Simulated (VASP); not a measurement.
These are RPBE GGA, VASP's PBE PAW potentials (set 64) (plane waves; VASP) values and carry that method's errors.

A VASP calculation is set up with these files.

### KPOINTS
```
k-points along high-symmetry lines
15
Line-mode
Reciprocal
  0.000000   0.000000   0.000000 ! GAMMA
  0.500000   0.000000   0.500000 ! X

  0.500000   0.000000   0.500000 ! X
  0.625000   0.250000   0.625000 ! U

  0.375000   0.375000   0.750000 ! K
  0.000000   0.000000   0.000000 ! GAMMA

  0.000000   0.000000   0.000000 ! GAMMA
  0.500000   0.500000   0.500000 ! L

  0.500000   0.500000   0.500000 ! L
  0.500000   0.250000   0.750000 ! W

  0.500000   0.250000   0.750000 ! W
  0.500000   0.000000   0.500000 ! X
```

### POSCAR
```
Au
1
    0.0000000000     2.0965245466     2.0965245466
    2.0965245466    -0.0000000000     2.0965245466
    2.0965245466     2.0965245466     0.0000000000
Au
1
Direct
  0.0000000000   0.0000000000   0.0000000000
```

INCAR:
```
# general
SYSTEM =Au
PREC   =Accurate
ENCUT  =520   # plane-wave cut-off (eV)
LREAL  =F
LASPH  =T   # aspherical one-centre terms
ICHARG =11   # fixed density

# electronic loop
EDIFF  =1E-7   # SCF stop (eV)
NELM   =100   # most electronic steps
ALGO   =Normal
LMAXMIX=6   # l cut-off of mixed one-centre charges

# smearing
ISMEAR =0   # Gaussian
SIGMA  =0.05

# functional
GGA    =RP

# output
LWAVE  =F
LCHARG =F
LORBIT =11   # lm-projected
```

POTCAR, in this order: Au (PBE.64 set). Program: vasp_std. Read from the step before: CHGCAR.

The run wrote:

OUTCAR:
```
 ion  position               nearest neighbor table
   1  0.000  0.000  0.000-
  LATTYP: Found a face centered cubic cell.
 ALAT       =     4.1930490932
 Subroutine PRICEL returns:
 Original cell was already a primitive cell.
 Subroutine GETGRP returns: Found 48 space group operations
The static configuration has the point symmetry O_h .
The dynamic configuration has the point symmetry O_h .
 Subroutine INISYM returns: Found 48 space group operations
   k-points           NKPTS =     90   k-points in BZ     NKDIM =     90   number of bands    NBANDS=      9
   number of dos      NEDOS =    301   number of ions     NIONS =      1
   total plane-waves  NPLWV =  13824
   dimension x,y,z NGX =    24 NGY =   24 NGZ =   24
   dimension x,y,z NGXF=    48 NGYF=   48 NGZF=   48
   ions per type =               1
   PREC   = accura    normal or accurate (medium, high low for compatibility)
   ISTART =      0    job   : 0-new  1-cont  2-samecut
   ICHARG =     11    charge: 1-file 2-atom 10-const
   ISPIN  =      1    spin polarized calculation?
   LNONCOLLINEAR =      F non collinear calculations
   LSORBIT =      F    spin-orbit coupling
   INIWAV =      1    electr: 0-lowe 1-rand  2-diag
   ENCUT  =  520.0 eV  38.22 Ry    6.18 a.u.   5.51  5.51  5.51*2*pi/ulx,y,z
   NELM   =    100;   NELMIN=  2; NELMDL= -5     # of ELM steps
...
```

### OSZICAR
```
       N       E                     dE             d eps       ncg     rms          rms(c)
DAV:   1     0.464650811307E+02    0.46465E+02   -0.58176E+03  1733   0.107E+03
DAV:   2    -0.240481266442E+01   -0.48870E+02   -0.45162E+02  1683   0.200E+02
DAV:   3    -0.282585159059E+01   -0.42104E+00   -0.42063E+00  1977   0.192E+01
DAV:   4    -0.282722671147E+01   -0.13751E-02   -0.13751E-02  1800   0.108E+00
DAV:   5    -0.282723730050E+01   -0.10589E-04   -0.10590E-04  1860   0.927E-02
DAV:   6    -0.282723741146E+01   -0.11096E-06   -0.11043E-06  1852   0.876E-03
DAV:   7    -0.282723741292E+01   -0.14594E-08   -0.12238E-08  1690   0.938E-04
   1 F= -.28272374E+01 E0= -.28270357E+01  d E =-.403522E-03
```

OUTCAR:
```
 val. band max:        9.2551108955   @ k =   0.5000   0.4286   0.5714

 cond. band min:       9.3215010179   @ k =   0.2946   0.2946   0.5893



 k-point     1 :       0.0000    0.0000    0.0000
  band No.  band energies     occupation
      1      -0.6862      2.00000
      2       4.0326      2.00000
      3       4.0326      2.00000
      4       4.0326      2.00000
      5       5.3424      2.00000
      6       5.3424      2.00000
      7      22.9202      0.00000
      8      26.4991      0.00000
      9      26.4991      0.00000

 k-point     2 :       0.0357    0.0000    0.0357
  band No.  band energies     occupation
      1      -0.6306      2.00000
      2       4.0058      2.00000
      3       4.0562      2.00000
      4       4.0562      2.00000
      5       5.3141      2.00000
      6       5.3540      2.00000
      7      22.9808      0.00000
      8      26.2752      0.00000
      9      26.4472      0.00000

 k-point     3 :       0.0714    0.0000    0.0714
  band No.  band energies     occupation
      1      -0.4651      2.00000
      2       3.9275      2.00000
      3       4.1268      2.00000
      4       4.1268      2.00000
      5       5.2319      2.00000
      6       5.3882      2.00000
      7      23.1583      0.00000
      8      25.7733      0.00000
      9      26.2668      0.00000

 k-point     4 :       0.1071    0.0000    0.1071
  band No.  band energies     occupation
      1      -0.1940      2.00000
      2       3.8040      2.00000
      3       4.2433      2.00000
      4       4.2433      2.00000
      5       5.1046      2.00000
      6       5.4439      2.00000
      7      23.4408      0.00000
      8      25.2282      0.00000
      9      25.8979      0.00000

 k-point     5 :       0.1429    0.0000    0.1429
  band No.  band energies     occupation
      1       0.1736      2.00000
      2       3.6444      2.00000
      3       4.4037      2.00000
      4       4.4037      2.00000
...
```

The density is held fixed in this step, so its total energy and stress have no physical meaning. Unless said otherwise, spin-orbit coupling is left out, though it shifts the bands of the heavy elements here.

The crystal is Au in the fcc structure, a metal. The "val. band max" and "cond. band min" in the log are only the highest filled and lowest empty levels among the k-points sampled on the path, so the small difference between them is no band gap. It was relaxed first, which changed the volume by +9 %.
